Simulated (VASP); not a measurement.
Level of theory: PBE GGA, VASP's PBE PAW potentials (set 64) (plane waves; VASP).

Input for VASP

### INCAR
```
LCHARG = F
LMAXMIX = 4   # l cut-off of mixed one-centre charges
ALGO = Normal   # blocked Davidson
GGA = PE
LREAL = F   # projection in real space or not
LASPH = T   # aspherical one-centre terms
ISMEAR = -1   # Fermi-Dirac
NELM = 100   # most electronic steps
ENCUT = 400
SYSTEM = SrTe
PREC = Accurate
LWAVE = F
ISIF = 2   # forces and stress, cell fixed
EDIFF = 1E-6   # SCF stop (eV)
SIGMA = 0.2   # width (eV)
```

### POSCAR
```
SrTe
1
    0.0000000000     3.3300000000     3.3300000000
    3.3300000000     0.0000000000     3.3300000000
    3.3300000000     3.3300000000     0.0000000000
Sr Te
1 1
Direct
  0.0000000000   0.0000000000   0.0000000000
  0.5000000000   0.5000000000   0.5000000000
```

**KPOINTS**
```
kpoints
0
gamma
 6 6 6
0 0 0
```

POTCAR, in this order: Sr_sv Te (PBE.64 set). Program: vasp_std.

Output

File OSZICAR:
```
       N       E                     dE             d eps       ncg     rms          rms(c)
DAV:   1     0.565568984932E+02    0.56557E+02   -0.60643E+03   384   0.934E+02
DAV:   2    -0.470142097319E+01   -0.61258E+02   -0.57882E+02   472   0.180E+02
DAV:   3    -0.817871639830E+01   -0.34773E+01   -0.34534E+01   564   0.383E+01
DAV:   4    -0.835011258034E+01   -0.17140E+00   -0.17117E+00   572   0.745E+00
DAV:   5    -0.835164218598E+01   -0.15296E-02   -0.15295E-02   508   0.848E-01    0.153E+01
DAV:   6    -0.825572029270E+01    0.95922E-01   -0.18846E-01   472   0.252E+00    0.923E+00
DAV:   7    -0.826011113777E+01   -0.43908E-02   -0.21509E-01   520   0.305E+00    0.909E-01
DAV:   8    -0.825943186663E+01    0.67927E-03   -0.26608E-02   464   0.805E-01    0.282E-01
DAV:   9    -0.825969369274E+01   -0.26183E-03   -0.91093E-04   500   0.244E-01    0.882E-02
DAV:  10    -0.825988372641E+01   -0.19003E-03   -0.15598E-04   460   0.869E-02    0.205E-02
DAV:  11    -0.825990872973E+01   -0.25003E-04   -0.29226E-05   496   0.370E-02    0.265E-02
DAV:  12    -0.825990918872E+01   -0.45899E-06   -0.19034E-06   512   0.784E-03
   1 F= -.82599092E+01 E0= -.82584099E+01  d E =-.299867E-02
```

OUTCAR:
```
------------------------ aborting loop because EDIFF is reached ----------------------------------------
  FORCE on cell =-STRESS in cart. coord.  units (eV):
  Direction    XX          YY          ZZ          XY          YZ          ZX
  --------------------------------------------------------------------------------------
  Total        0.4506856      0.4506856      0.4506856      0.0000000     -0.0000000     -0.0000000
  in kB        9.7773602      9.7773602      9.7773602      0.0000000     -0.0000000     -0.0000000
  external PRESSURE =       9.7773602 kB  Pullay stress =       0.0000000 kB
  volume of cell :       73.85
      direct lattice vectors                 reciprocal lattice vectors
     0.000000000  3.330000000  3.330000000    -0.150150150  0.150150150  0.150150150
     3.330000000  0.000000000  3.330000000     0.150150150 -0.150150150  0.150150150
     3.330000000  3.330000000  0.000000000     0.150150150  0.150150150 -0.150150150
 POSITION                                       TOTAL-FORCE (eV/Angst)
 -----------------------------------------------------------------------------------
      0.00000      0.00000      0.00000         0.000000      0.000000      0.000000
      3.33000      3.33000      3.33000        -0.000000     -0.000000     -0.000000
 -----------------------------------------------------------------------------------
    total drift:                                0.000000     -0.000000     -0.000000
  FREE ENERGIE OF THE ION-ELECTRON SYSTEM (eV)
  ---------------------------------------------------
  free  energy   TOTEN  =        -8.2599091887 eV

  energy  without entropy=       -8.2569105183  energy(sigma->0) =       -8.25840985
```
(Selected blocks of OUTCAR.)

The compound is SrTe in the rock salt structure. The cell was not relaxed at this level. The run is one of a series of settings (ISMEAR = -1, SIGMA = 0.2 against the base run), some of them coarse on purpose.
